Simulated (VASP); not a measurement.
Input of a VASP 6.6.1 run:

INCAR

```
SYSTEM = Be2Ru2N
PREC = Accurate
ENCUT = 520
EDIFF = 1E-7
ISMEAR = -1
SIGMA = 0.1
LREAL = .False.
LASPH = .True.
NELM = 100
ALGO = Fast
ISIF = 2
LWAVE = .False.
LCHARG = .False.
GGA = PE
NBANDS = 26
```

File KPOINTS:

```
Automatic mesh
0
Gamma
  11 11 11
  0 0 0
```

POSCAR

```
Be2Ru2N
1.0
    0.0000000000      3.4870011500      0.0000000000
    3.4870011500      0.0000000000      0.0000000000
    1.7435005700      1.7435005700     -4.0188452500
Ru N Be
2 1 2
Direct
    0.7500000000      0.2500000000      0.5000000000
    0.2500000000      0.7500000000      0.5000000000
    0.0000000000      0.0000000000      0.0000000000
    0.3750000000      0.3750000000      0.2500000000
    0.6250000000      0.6250000000      0.7500000000
```

Potentials or basis: VASP PAW PBE potentials, release 64 (Ru_pv, N, Be).

Launch:

```console
$ cat potpaw_PBE.64/Ru_pv/POTCAR potpaw_PBE.64/N/POTCAR potpaw_PBE.64/Be/POTCAR > POTCAR
$ mpirun -np 1 vasp_std > vasp.out
```

What does it give for the pressure?

61.2 GPa.

Predict the band gap on the k mesh.

none (metal or under the smearing width).

What does it give for the largest force?

3.179 eV/Å.

Stress tensor (GPa, compression positive):
```
76.56  0.00  0.00
 0.00 76.56  0.00
 0.00  0.00 30.47
```

Caveat: the pressure on the cell as given is tens of GPa; forces of over 1 eV/Å show positions far from the minimum, so gaps and moduli don't describe the material at rest.

Cost: the PBE single point behind this (5 atoms in its input) took 79 s (wall time) on one MPI rank of Intel Xeon 6975P-C (Granite Rapids). The host was shared with other jobs, which can slow a run.
